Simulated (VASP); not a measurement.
VASP runs on CuAu (L1_0) share one base input (PBE GGA, plane waves, VASP's PBE PAW potentials (set 64)) and change the settings named in each case.

**INCAR**
```
SYSTEM = CuAu
PREC = Accurate
ENCUT = 400
EDIFF = 1E-6
NELM = 100
ALGO = Normal
LREAL = .FALSE.
LASPH = .TRUE.
ISMEAR = 1
SIGMA = 0.1
GGA = PE
LMAXMIX = 6
LWAVE = .FALSE.
LCHARG = .FALSE.
ISIF = 2
```

File POSCAR:
```
CuAu
1
    2.7374660000     0.0000000000     0.0000000000
    0.0000000000     2.8607460000     0.0000000000
    0.0000000000     0.0000000000     3.6087280000
Cu Au
1 1
Direct
  0.0000000000   0.0000000000   0.0000000000
  0.5128910000   0.5000000000   0.5000000000
```

### KPOINTS
```
Automatic mesh
0
Gamma
12 11 9
0 0 0
```

POTCAR, in this order: Cu Au (PBE.64 set). Program: vasp_std.

```csv
change,electronic steps
base run,13
ALGO = Fast,16
ALGO = VeryFast,21
ALGO = All,19
ALGO = Damped,27
ALGO = Conjugate,19
```
 Unless said otherwise, spin-orbit coupling is left out, though it shifts the bands of the heavy elements here.

Left out are runs that ran out of time, are held back, or changed the cell or the kind of run, fixed moments of cells without a moment, rows past the twelfth, gaps on odd meshes, pressures of charged cells and columns that move by less than the noise.

The compound is CuAu in the L1_0 structure. The cell was not relaxed at this level, it is distorted from the ideal structure.
